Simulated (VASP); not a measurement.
Consider the following.

```
CELL_PARAMETERS angstrom
      2.22870    -3.86022     0.00000
      2.22870     3.86022     0.00000
      0.00000     0.00000     5.04900
ATOMIC_POSITIONS crystal
  Se 0.02045 0.25840 0.66667
  Se 0.77500 0.77500 0.00000
  Se 0.22500 0.00000 0.33333
```

Calculation: PBE GGA, VASP's PBE PAW potentials (set 64) (plane waves; VASP). Run with 400 eV cut-off, 5×5×4 Γ-centred mesh, Gaussian smearing of 0.050 eV, potentials Se.

Energy and stress use the plane-wave basis of the starting cell.

The ions, cell shape and volume are relaxed. What does this cell relax into?

```
CELL_PARAMETERS angstrom
      2.25994    -3.90809    -0.00098
      2.24067     3.89689    -0.00062
     -0.00330    -0.00059     5.05280
ATOMIC_POSITIONS crystal
  Se 0.00724 0.23188 0.66662
  Se 0.78692 0.79050 0.99986
  Se 0.22629 0.01102 0.33352
```
Space group C2 (5), at a tolerance of 0.03 Å.

How do energy and volume change from the first to the last step?

The energy (σ→0) changes by -19.3 meV/atom and the volume by +2.2 %, in 25 ionic steps.

The compound is Se in the trig structure. In the starting cell atoms are displaced from their ideal sites. This run relaxes it.
